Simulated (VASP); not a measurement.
# Screened Coulomb integrals of an active space by constrained RPA: molecules with chlorine

PBE, constrained RPA for the effective Coulomb interaction, VASP 6.6.1. Room added around the molecule (Å): 8; Cutoff of the response function (eV): 80; k mesh: 1 × 1 × 1. Cutoff, mesh and other numerical settings are chosen for each system.

| System | SMILES | Target states | Screened Coulomb integral, mean over all pairs of target states (eV) | Bare Coulomb integral, mean over all pairs (eV) |
|---|---|---|---|---|
| VN₂H₃Cl₂ | [NH]=[V]([NH2])([Cl])[Cl] | HOMO-1 to LUMO+1 | 6.07 | 8.91 |
| BCNHCl | N#CBCl | HOMO-1 to LUMO+1 | 6.87 | 8.28 |
| AlCNCl₂ | N#[C][Al]([Cl])[Cl] | HOMO-1 to LUMO+1 | 5.66 | 6.66 |
| GaCNCl₂ | N#[C][Ga]([Cl])[Cl] | HOMO-1 to LUMO+1 | 5.86 | 7.05 |
| InCNCl₂ | N#[C][In]([Cl])[Cl] | HOMO-1 to LUMO+1 | 5.68 | 6.84 |
| SiH₂Cl₂ | Cl[SiH2]Cl | HOMO-1 to LUMO+1 | 5.89 | 6.94 |
| CdCl₂ | [Cl][Cd][Cl] | HOMO-1 to LUMO+2 | 5.67 | 6.60 |
| GaHSeCl₂ | [Cl][Ga]([Cl])[SeH] | HOMO-1 to LUMO+1 | 5.59 | 6.79 |

Limits: noted for CdCl₂: bands 12 and 13 have equal energies, and equal levels are mixed arbitrarily, so single integrals with them aren't fixed.

## Input for CdCl₂

INCAR.step1:
```
SYSTEM = CdCl2
  ENCUT = 350
  PREC = Accurate
  ISMEAR = -1
  SIGMA = 0.02
  LASPH = .True.
  EDIFF = 1E-7
  GGA = PE
  ALGO = Normal
  NELM = 150
  LWAVE = .True.
  LCHARG = .False.
```

INCAR.step2, as INCAR.step1 but for:
```
- NELM = 150
+ NELM = 40
+ NELMIN = 12
+ NBANDS = 367
+ LOPTICS = .True.
```

INCAR.step3:
```
  ENCUT = 350
  PREC = Accurate
  ISMEAR = -1
  SIGMA = 0.02
  LASPH = T
  GGA = PE
  ALGO = CRPA
  NBANDS = 368
  ENCUTGW = 80
  PRECFOCK = Fast
  LOCALIZED_BASIS = BLOCH
  LWAVE = F
  LCHARG = F
  NCRPA_BANDS = 12 13 14 15 16
  NTARGET_STATES = 12 13 14 15 16
```

KPOINTS:
```
k-points
0
Gamma
  1 1 1
```

POSCAR:
```
CdCl2
1.0
   11.0600000000      0.0000000000      0.0000000000
    0.0000000000     10.7000000000      0.0000000000
    0.0000000000      0.0000000000      9.9600000000
Cl Cd
2 1
Direct
    0.6384674500      0.6262383200      0.5981827300
    0.3615325500      0.3737616800      0.4018172700
    0.4999774000      0.5000327100      0.4999899600
```

Commands (each step's output is kept before the next begins):
```
cat potpaw_PBE.64/Cl_GW/POTCAR potpaw_PBE.64/Cd_GW/POTCAR > POTCAR
cp INCAR.step1 INCAR
mpirun -np 4 vasp_std > vasp.out
cp INCAR.step2 INCAR
mpirun -np 4 vasp_std > vasp.out
cp INCAR.step3 INCAR
mpirun -np 4 vasp_std > vasp.out
```

Time and hardware: 8 timed runs behind this (inputs of 3 to 8 atoms) took 97 s to 4.2 min of wall time each (median 2.5 min), on 4 MPI ranks of various AMD EPYC and Intel Xeon processors. The hosts were shared with other jobs.
